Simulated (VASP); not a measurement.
Wanted: the native input for a VASP 6.6.1 run.

```
Task                   : single point
Functional             : PBE
Potentials or basis    : VASP PAW PBE potentials, release 64 (I, Pd, Hg)
Cutoff                 : 520 eV
k mesh                 : 3 × 3 × 3
Occupations            : fermi-dirac, width 0.05 eV
Spin                   : no spin polarisation
Dipole correction      : no
Further INCAR settings : ALGO = Fast; EDIFF = 1e-06; NBANDS = 39
```

The structure of HgPd2I4 (a cell with a defect) lies in POSCAR:

```
HgPd2I4
1.0
   -0.0493860000      6.1030260000     -0.0255290000
    6.1102110000     -0.0493860000     -0.0034260000
    3.0338550000      3.0524720000     -6.2598810000
I Pd Hg
4 2 1
Direct
    0.4133182889      0.3995152587      0.7099741446
    0.6063527970      0.1196718866      0.2546258345
    0.1366770076      0.5756913142      0.2556389577
    0.2075477248      0.7463203825      0.5159089479
    0.8732875098      0.8810983129      0.7311043453
    0.7365148006      0.2351463530      0.4900506738
    0.9988095269      0.0397904413     -0.0026661738
```

The cell was built by a generator and needn't be a form met in nature.

These files were run (other wordings do the same):

INCAR

```
  PREC = Accurate
  ENCUT = 520
  EDIFF = 1E-6
  ISMEAR = -1
  SIGMA = 0.05
  LREAL = F
  LASPH = T
  NELM = 100
  ALGO = Fast
  ISIF = 2
  LWAVE = F
  LCHARG = T
  GGA = PE
  LELF = T
  LVHAR = T
  NBANDS = 39
```

KPOINTS

```
regular mesh
0
Gamma
  3 3 3
```

Potentials or basis: VASP PAW PBE potentials, release 64 (I, Pd, Hg).

The run is started by

```bash
$ cat potpaw_PBE.64/I/POTCAR potpaw_PBE.64/Pd/POTCAR potpaw_PBE.64/Hg/POTCAR > POTCAR
$ mpirun -np 1 vasp_std > vasp.out
```

Results of the run:

* Pressure: 10.1 GPa
* Largest force: 4.577 eV/Å
* Band gap on the k mesh: none (metal or under the smearing width)

Caveat: the k mesh is coarse (spacing up to 0.38 Å⁻¹), so the values aren't converged.

It took 95 s on 1 thread of Intel(R) Xeon(R) 6975P-C (Granite Rapids) (shared host), peak memory 0.4 GiB.
